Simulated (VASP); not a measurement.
# Zr5Cu5Ag6 in VASP: further runs

Runs on Zr5Cu5Ag6. Level: PBE. Tasks: single point, molecular dynamics.

Everything below comes from runs of VASP 6.6.1. Logs are shortened: lines on timing, memory, paths and dates and some standing lists are left out, and cuts for length are marked.

### Step 1. The cell of the first run

The cell holds a disordered packing, 16 atoms: a = 6.487 Å, b = 6.738 Å, c = 6.378 Å, α = 91.10°, β = 86.19°, γ = 87.90°.

### Step 2. Single point, PBE

Input file INCAR:

```
SYSTEM = Zr5Cu5Ag6
PREC = Accurate
ENCUT = 400
EDIFF = 1E-6
ISMEAR = -1
SIGMA = 0.1396
LREAL = Auto
LASPH = .True.
NELM = 120
ALGO = Normal
ISIF = 2
LWAVE = .False.
LCHARG = .False.
GGA = PE
NBANDS = 104
ISYM = -1
GGA_COMPAT = .False.
```

Input file KPOINTS:

```
explicit points
1
Reciprocal
  0.25000000   0.25000000   0.25000000 1
```

Input file POSCAR:

```
Zr5Cu5Ag6
1.0
    6.4823510000      0.1220010000      0.2142500000
    0.1220010000      6.7363030000     -0.0651200000
    0.2142500000     -0.0651200000      6.3738650000
Ag Zr Cu
6 5 5
Direct
    0.8209713077      0.6451359167      0.1354473539
    0.1157380955      0.5461891609      0.8580136152
    0.8326062247      0.2769516186      0.6835044680
    0.3612141462      0.7466312768      0.2012898764
    0.2893827783      0.2062753555      0.6792273434
    0.5454151424      0.4932912463      0.9254682883
    0.0829918872      0.4463670832      0.4458540325
    0.3080490129      0.2003842686      0.1545675226
    0.5901199039      0.0034928758      0.4150689208
    0.6380277184      0.9613679614      0.8502288396
    0.0593666100     -0.0660264613      0.4569339107
    0.0621916500      0.9829980928      0.9039073270
    0.8077232792      0.6702805303      0.6506571689
    0.5362229299      0.4396049840      0.4206558052
    0.3682456469      0.7286406312      0.6340050265
    0.8317058894      0.2567096724      0.1988035434
```

Potentials or basis: VASP PAW PBE potentials, release 64 (Ag, Zr_sv, Cu).

Started as:

```bash
$ cat potpaw_PBE.64/Ag/POTCAR potpaw_PBE.64/Zr_sv/POTCAR potpaw_PBE.64/Cu/POTCAR > POTCAR
$ mpirun -np 1 vasp_std > vasp.out
```

OUTCAR:

```text
SYSTEM = Zr5Cu5Ag6
   PREC = Accurate
   ENCUT = 400
   EDIFF = 1E-6
   ISMEAR = -1
   LREAL = Auto
   LASPH = .True.
   NELM = 120
   ISIF = 2
   GGA = PE
   ISYM = -1

 ion  position               nearest neighbor table
   1  0.821  0.645  0.135-   6 2.54   2 2.58  16 2.65  14 2.91   7 3.00   4 3.04  10 3.08  13 3.11
                            12 3.15   9 3.24  11 3.30
   2  0.116  0.546  0.858-  15 2.48   1 2.58  13 2.59   5 2.71   7 2.72   6 2.86   3 2.89  12 2.96
                             4 3.11   8 3.29  11 3.72
   3  0.833  0.277  0.684-   7 2.47  13 2.66   6 2.70  10 2.71  14 2.84  12 2.88   2 2.89   5 2.98
                            11 2.99   9 3.04  16 3.09   5 3.57
   4  0.361  0.747  0.201-   6 2.63  11 2.72   9 2.72  15 2.77  14 2.77   1 3.04   8 3.09   2 3.11
                             7 3.13  10 3.18   8 3.72
   5  0.289  0.206  0.679-  12 2.54   7 2.61   2 2.71  14 2.77   9 2.79  11 2.83   3 2.98  10 3.03
                             8 3.04   6 3.07   8 3.34   3 3.57
   6  0.545  0.493  0.925-   1 2.54   4 2.63  13 2.69   3 2.70  15 2.75   2 2.86   8 2.90  16 3.06
                             5 3.07  14 3.18  10 3.27  10 3.63
   7  0.083  0.446  0.446-   3 2.47  13 2.57   5 2.61  16 2.68   2 2.72   8 2.77  14 2.93  15 2.99
                             1 3.00   4 3.13  11 3.28  11 3.46
   8  0.308  0.200  0.155-  12 2.77   7 2.77  14 2.84   9 2.86   6 2.90   5 3.04  11 3.08   4 3.09
                            16 3.09  10 3.17   2 3.29   5 3.34   4 3.72
   9  0.590  0.003  0.415-  16 2.70   4 2.72  15 2.73   5 2.79  10 2.83   8 2.86  14 2.95   3 3.04
                            13 3.08  11 3.09   1 3.24  11 3.49  10 3.60
  10  0.638  0.961  0.850-  13 2.50   3 2.71  15 2.80  12 2.80   9 2.83   5 3.03   1 3.08   8 3.17
                             4 3.18   6 3.27  16 3.30  11 3.58   9 3.60   6 3.63
  11  0.059  0.934  0.457-  15 2.71  13 2.72   4 2.72   5 2.83  12 2.86   3 2.99   8 3.08   9 3.09
                            16 3.14   7 3.28   1 3.30   7 3.46   9 3.49  10 3.58   2 3.72
  12  0.062  0.983  0.904-   5 2.54   8 2.77  10 2.80  11 2.86   3 2.88   2 2.96   1 3.15
  13  0.808  0.670  0.651-  10 2.50   7 2.57   2 2.59   3 2.66   6 2.69  11 2.72   9 3.08   1 3.11

  14  0.536  0.440  0.421-  15 2.53  16 2.57   4 2.77   5 2.77   3 2.84   8 2.84   1 2.91   7 2.93
                             9 2.95   6 3.18
  15  0.368  0.729  0.634-   2 2.48  14 2.53  11 2.71   9 2.73   6 2.75   4 2.77  10 2.80   7 2.99

  16  0.832  0.257  0.199-  14 2.57   1 2.65   7 2.68   9 2.70   6 3.06   3 3.09   8 3.09  11 3.14
                            10 3.30

IMPORTANT INFORMATION: All symmetrisations will be switched off!
NOSYMM: (Re-)initialisation of all symmetry stuff for point group C_1.

----------------------------------------------------------------------------------------

                                     Primitive cell

  volume of cell :     277.8931

  direct lattice vectors                    reciprocal lattice vectors
[... 88 lines left out ...]
   ISMEAR =    -1;   SIGMA  =   0.14  broadening in eV -4-tet -1-fermi 0-gaus
   EFERMI_NEDOS =   21; number of points for ismear=-14 and -15
   IALGO  =     38    algorithm
   IMIX   =      4    mixing-type and parameters
     AMIX     =   0.40;   BMIX     =  1.00
     AMIX_MAG =   1.60;   BMIX_MAG =  1.00
  volume/ion in A,a.u.               =      17.37       117.21
  Fermi-wavevector in a.u.,A,eV,Ry     =   1.419085  2.681682 27.399446  2.013802
  Thomas-Fermi vector in A             =   2.540143
   LORBIT       =      0    0 simple, 1 ext, 2 COOP (PROOUT), +10 PAW based schemes
   GGA     = PE    functional components
   LHFCALC =     F    Hartree Fock is set to
   AEXX    =    0.0000 exact exchange contribution
   IVDW    =     0    specifies the selected vdW correction
   LEPSILON=     F    determine dielectric tensor
   LRPA    =     F    only Hartree local field effects (RPA)
 non-spin polarized calculation
  energy-cutoff  :      400.00
  volume of cell :      277.89
 maximum number of plane-waves:      5055
 NGX is ok and might be reduce to    42
   NGX = 21   NGY = 21   NGZ = 21

 number of electron     181.0000060 magnetization

 Free energy of the ion-electron system (eV)
  ---------------------------------------------------
  ext. energy  EPLUGINS =         0.00000000
  ---------------------------------------------------
  free energy    TOTEN  =       -74.34161890 eV

  energy without entropy =      -73.69451008  energy(sigma->0) =      -74.01806449

 E-fermi :   8.6562     XC(G=0): -11.8093

 val. band max:        8.4435945158   @ k =   0.2500   0.2500   0.2500
 cond. band min:       8.7030056774   @ k =   0.2500   0.2500   0.2500
 fundamental gap:      0.2594111616
 Fermi energy:         8.6561936815

 k-point     1 :       0.2500    0.2500    0.2500
  band No.  band energies     occupation
      1     -40.3909      2.00000
      2     -40.3566      2.00000
      3     -40.2519      2.00000
      4     -40.1068      2.00000
      5     -40.0272      2.00000
      6     -18.7773      2.00000
[... 94 lines left out ...]
    101      10.6745      0.00000
    102      10.7351      0.00000
 [bands above 102 left out]

------------------------ aborting loop because EDIFF is reached ----------------------------------------

  FORCE on cell =-STRESS in cart. coord.  units (eV):
  Direction    XX          YY          ZZ          XY          YZ          ZX
  --------------------------------------------------------------------------------------
  -------------------------------------------------------------------------------------
  Total       13.1110254     13.3851229     12.1851942      2.8104716      2.6005014     -4.3270545
  in kB       75.5908946     77.1711888     70.2530658     16.2036190     14.9930475    -24.9473943
  external PRESSURE =      74.3383831 kB  Pullay stress =       0.0000000 kB

 VOLUME and BASIS-vectors are now :
 -----------------------------------------------------------------------------
  energy-cutoff  :      400.00
  volume of cell :      277.89
      direct lattice vectors                 reciprocal lattice vectors
     6.482351000  0.122001000  0.214250000     0.154491227 -0.002848469 -0.005222144
     0.122001000  6.736303000 -0.065120000    -0.002848469  0.148516562  0.001613100
     0.214250000 -0.065120000  6.373865000    -0.005222144  0.001613100  0.157082695

 POSITION                                       TOTAL-FORCE (eV/Angst)
 -----------------------------------------------------------------------------------
      5.42955      4.43717      0.99721         0.272581      1.415910      1.591371
      1.00072      3.63754      5.45809         0.359441      0.057080      1.490401
      5.57747      1.92270      4.51692        -1.232836     -0.591007      1.289962
      2.47573      5.06050      1.31176        -0.543433     -0.525408     -0.673285
      2.04657      1.38061      4.37787         1.204287     -0.461902      0.886536
      3.79404      3.32923      5.98354        -0.611405     -1.087979     -1.265265
[... 8 lines left out ...]
      2.61183      4.91198      4.07251         0.582369      0.186200     -0.192713
      5.46532      1.81780      1.42862        -0.026548     -0.822327     -0.827057
 -----------------------------------------------------------------------------------
    total drift:                                0.000043     -0.000855      0.002381

  FREE ENERGIE OF THE ION-ELECTRON SYSTEM (eV)
  ---------------------------------------------------
  free  energy   TOTEN  =       -74.3416188970 eV

  energy  without entropy=      -73.6945100835  energy(sigma->0) =      -74.01806449
```

OSZICAR:

```text
N       E                     dE             d eps       ncg     rms          rms(c)
DAV:   1     0.229945277265E+04    0.22995E+04   -0.67650E+04   208   0.178E+03
DAV:   2     0.287648510886E+03   -0.20118E+04   -0.19335E+04   216   0.538E+02
DAV:   3    -0.412988543612E+02   -0.32895E+03   -0.30319E+03   256   0.223E+02
[... 11 lines left out ...]
DAV:  15    -0.743416070918E+02   -0.17622E-03   -0.24513E-03   336   0.266E-01    0.431E-02
DAV:  16    -0.743416194921E+02   -0.12400E-04   -0.19543E-04   296   0.170E-01    0.228E-02
DAV:  17    -0.743416190088E+02    0.48333E-06   -0.59883E-05   296   0.145E-01    0.124E-02
DAV:  18    -0.743416181790E+02    0.82975E-06   -0.14471E-05   216   0.622E-02    0.552E-03
DAV:  19    -0.743416188970E+02   -0.71790E-06   -0.56749E-06   184   0.253E-02
   1 F= -.74341619E+02 E0= -.74018064E+02  d E =-.647109E+00
```

It took 73 s on 1 thread of Intel Xeon Platinum 8488C (Sapphire Rapids), shared host; peak memory 0.27 GiB.

What came out:

| Property | Result |
| --- | --- |
| Free energy | -74.3416 eV |
| Pressure | 7.4 GPa |
| Largest force | 3.652 eV/Å |
| Band gap on the k mesh | zero (an odd number of electrons rules out a gap without spin polarisation) |

Forces on the atoms (eV/Å):
```
Ag   0.273  1.416  1.591
Ag   0.359  0.057  1.490
Ag  -1.233 -0.591  1.290
Ag  -0.543 -0.525 -0.673
Ag   1.204 -0.462  0.887
Ag  -0.611 -1.088 -1.265
Zr   1.281  1.140 -3.224
Zr  -0.053  0.828 -0.684
Zr   1.209  0.274 -0.661
Zr  -0.623 -0.223  2.199
Zr  -0.934  0.609 -0.014
Cu  -0.465 -0.896  0.428
Cu  -0.756  0.035 -0.517
Cu   0.337  0.063  0.173
Cu   0.582  0.186 -0.193
Cu  -0.027 -0.822 -0.827
```

Stress tensor (GPa, compression positive):
```
 7.56  1.62 -2.49
 1.62  7.72  1.50
-2.49  1.50  7.03
```

Caveat: the atoms stand as in a frame of molecular dynamics.

### Step 3. Single point, PBE

Changes to INCAR since step 2:

```diff
@@ -5,3 +5,3 @@
 ISMEAR = -1
-SIGMA = 0.1396
+SIGMA = 0.05
 LREAL = Auto
@@ -12,4 +12,6 @@
 LWAVE = .False.
-LCHARG = .False.
+LCHARG = .True.
 GGA = PE
+LELF = .True.
+LVHAR = .True.
 NBANDS = 104
```

KPOINTS is that of step 2.

Input file POSCAR:

```
Zr5Cu5Ag6
1.0
    6.4823510000      0.1220010000      0.2142500000
    0.1220010000      6.7363030000     -0.0651200000
    0.2142500000     -0.0651200000      6.3738650000
Ag Zr Cu
6 5 5
Direct
    0.7586039805      0.6306459301      0.2171915722
    0.0789306635      0.5334452884      0.8998267241
    0.8455559356      0.2469800477      0.7066969541
    0.3125598309      0.7556779617      0.1650081709
    0.2922620097      0.1901900085      0.7064770022
    0.5391222128      0.4792497196      0.9204510619
    0.1109976632      0.4544277787      0.4115637980
    0.3609661849      0.2169599285      0.1537323783
    0.5898275233      0.9818146045      0.4227612634
    0.6196373300      0.9327253442      0.8866693563
    0.0536961936      0.9618009176      0.4593734047
    0.0345642407      0.9458659355      0.9651475833
    0.7958075439      0.6680258670      0.6141579839
    0.5265098227      0.4086877260      0.4907874602
    0.3552879200      0.7015131298      0.6280172389
    0.8292887155      0.2018314221      0.1801392334
```

Potentials or basis: VASP PAW PBE potentials, release 64 (Ag, Zr_sv, Cu).

Started as:

```bash
$ cat potpaw_PBE.64/Ag/POTCAR potpaw_PBE.64/Zr_sv/POTCAR potpaw_PBE.64/Cu/POTCAR > POTCAR
$ mpirun -np 1 vasp_std > vasp.out
```

OUTCAR:

```text
SYSTEM = Zr5Cu5Ag6
   PREC = Accurate
   ENCUT = 400
   EDIFF = 1E-6
   ISMEAR = -1
   LREAL = Auto
   LASPH = .True.
   NELM = 120
   ISIF = 2
   GGA = PE
   ISYM = -1

 ion  position               nearest neighbor table
   1  0.759  0.631  0.217-  13 2.57   6 2.65  14 2.73   9 2.83   2 2.85   7 2.90  16 2.91   4 3.03
                            10 3.11  11 3.41
   2  0.079  0.533  0.900-  15 2.70   4 2.79  12 2.80  13 2.81   3 2.81   1 2.85   5 2.87   6 3.01
                             7 3.14   8 3.28   7 3.34   6 3.53
   3  0.846  0.247  0.707-  11 2.72   6 2.75  14 2.76   2 2.81  10 2.84   7 2.88   5 2.91  13 2.92
                            12 2.92  16 3.04   9 3.12
   4  0.313  0.756  0.165-  12 2.59   6 2.73  11 2.75   2 2.79  10 2.89   7 2.89   9 2.96  15 3.01
                             1 3.03   8 3.14   8 3.63
   5  0.292  0.190  0.706-  14 2.52  11 2.77  12 2.86   9 2.87   2 2.87   7 2.89   3 2.91   8 2.92
                             6 2.94  10 3.00   8 3.53
   6  0.539  0.479  0.920-   8 2.59   1 2.65  15 2.72   4 2.73   3 2.75  14 2.78  13 2.83   5 2.94
                             2 3.01  10 3.13  16 3.17   2 3.53  10 3.70
   7  0.111  0.454  0.412-   8 2.69  13 2.70  15 2.75  14 2.78   3 2.88   4 2.89   5 2.89   1 2.90
                            16 2.98   2 3.14   2 3.34  11 3.37  11 3.43
   8  0.361  0.217  0.154-   6 2.59   7 2.69  14 2.78   9 2.82   5 2.92  10 2.94  16 3.05  12 3.13
                             4 3.14  11 3.25   2 3.28   5 3.53   4 3.63
   9  0.590  0.982  0.423-  16 2.63  15 2.76  13 2.80   8 2.82   1 2.83   5 2.87  14 2.91   4 2.96
                            10 3.00  11 3.03   3 3.12  10 3.42  11 3.48
  10  0.620  0.933  0.887-  13 2.64  12 2.77   3 2.84   4 2.89  15 2.93   8 2.94   5 3.00   9 3.00
                            16 3.00   1 3.11   6 3.13   9 3.42   6 3.70  11 3.80
  11  0.054  0.962  0.459-   3 2.72   4 2.75   5 2.77  13 2.79  15 2.86  16 2.86   9 3.03  12 3.16
                            12 3.22   8 3.25   7 3.37   1 3.41   7 3.43   9 3.48  10 3.80
  12  0.035  0.946  0.965-  16 2.48   4 2.59  10 2.77   2 2.80   5 2.86   3 2.92   8 3.13  11 3.16
                            11 3.22
  13  0.796  0.668  0.614-   1 2.57  10 2.64  14 2.66   7 2.70  11 2.79   9 2.80   2 2.81   6 2.83
                             3 2.92
  14  0.527  0.409  0.491-  15 2.35   5 2.52  13 2.66   1 2.73   3 2.76   6 2.78   7 2.78   8 2.78
                             9 2.91
  15  0.355  0.702  0.628-  14 2.35   2 2.70   6 2.72   7 2.75   9 2.76  11 2.86  10 2.93   4 3.01

[... 120 lines left out ...]
 maximum number of plane-waves:      5055
 NGX is ok and might be reduce to    42
   NGX = 21   NGY = 21   NGZ = 21

 number of electron     181.0000060 magnetization

 Free energy of the ion-electron system (eV)
  ---------------------------------------------------
  ext. energy  EPLUGINS =         0.00000000
  ---------------------------------------------------
  free energy    TOTEN  =       -75.52729078 eV

  energy without entropy =      -75.43221814  energy(sigma->0) =      -75.47975446

 E-fermi :   8.6378     XC(G=0): -11.8242

 val. band max:        8.3294488306   @ k =   0.2500   0.2500   0.2500
 cond. band min:       8.6499803167   @ k =   0.2500   0.2500   0.2500
 fundamental gap:      0.3205314861
 Fermi energy:         8.6378245133

 k-point     1 :       0.2500    0.2500    0.2500
  band No.  band energies     occupation
      1     -40.5856      2.00000
      2     -40.4544      2.00000
      3     -40.2797      2.00000
      4     -40.1170      2.00000
      5     -39.9188      2.00000
      6     -18.8215      2.00000
[... 94 lines left out ...]
    101      10.5185      0.00000
    102      10.7535      0.00000
 [bands above 102 left out]

------------------------ aborting loop because EDIFF is reached ----------------------------------------

  FORCE on cell =-STRESS in cart. coord.  units (eV):
  Direction    XX          YY          ZZ          XY          YZ          ZX
  --------------------------------------------------------------------------------------
  -------------------------------------------------------------------------------------
  Total        8.6755589      8.4083141      7.5843807     -0.3531844      3.5834011     -1.0520253
  in kB       50.0184571     48.4776715     43.7273292     -2.0362653     20.6599018     -6.0653941
  external PRESSURE =      47.4078193 kB  Pullay stress =       0.0000000 kB

 VOLUME and BASIS-vectors are now :
 -----------------------------------------------------------------------------
  energy-cutoff  :      400.00
  volume of cell :      277.89
      direct lattice vectors                 reciprocal lattice vectors
     6.482351000  0.122001000  0.214250000     0.154491227 -0.002848469 -0.005222144
     0.122001000  6.736303000 -0.065120000    -0.002848469  0.148516562  0.001613100
     0.214250000 -0.065120000  6.373865000    -0.005222144  0.001613100  0.157082695

 POSITION                                       TOTAL-FORCE (eV/Angst)
 -----------------------------------------------------------------------------------
      5.04101      4.32663      1.50581         0.176028      0.036779     -0.271525
      0.76952      3.54448      5.71755        -0.209156      0.183397      0.189941
      5.66273      1.72087      4.66947        -0.316356      0.603420      0.320420
      2.15367      5.11786      1.06950         0.434770     -0.141976      0.385855
      2.06911      1.27083      4.55322        -0.176850     -0.368666      0.741233
      3.75046      3.23420      5.95113         0.527790      0.321165     -1.545259
[... 8 lines left out ...]
      2.52324      4.72805      4.03334         0.010093      0.778246      0.283303
      5.43896      1.44904      1.31271         0.056817      0.517493     -0.209139
 -----------------------------------------------------------------------------------
    total drift:                                0.000597     -0.002701      0.001446

  FREE ENERGIE OF THE ION-ELECTRON SYSTEM (eV)
  ---------------------------------------------------
  free  energy   TOTEN  =       -75.5272907784 eV

  energy  without entropy=      -75.4322181395  energy(sigma->0) =      -75.47975446
```

Wall time 75 s (1 thread of Intel Xeon Platinum 8488C (Sapphire Rapids), shared host); peak memory 0.28 GiB.

What came out:

- Free energy: -75.5273 eV
- Pressure: 4.7 GPa
- Largest force: 1.664 eV/Å
- Band gap on the k mesh: zero (an odd number of electrons rules out a gap without spin polarisation)

Forces on the atoms (eV/Å):
```
Ag   0.176  0.037 -0.272
Ag  -0.209  0.183  0.190
Ag  -0.316  0.603  0.320
Ag   0.435 -0.142  0.386
Ag  -0.177 -0.369  0.741
Ag   0.528  0.321 -1.545
Zr  -0.816 -0.519 -0.300
Zr  -1.288 -0.231  0.160
Zr  -0.015 -0.013  0.303
Zr   0.278 -0.301  0.552
Zr   0.059 -0.408 -0.234
Cu  -0.116 -0.055 -0.433
Cu   0.102 -0.312  0.578
Cu   1.294 -0.091 -0.520
Cu   0.010  0.778  0.283
Cu   0.057  0.517 -0.209
```

Stress tensor (GPa, compression positive):
```
 5.00 -0.20 -0.61
-0.20  4.85  2.07
-0.61  2.07  4.37
```

Caveat: the atoms stand as in a frame of molecular dynamics.

[end of part 1 of 3]

The gap in the log of VASP goes by the Fermi energy; the results here count the filled bands.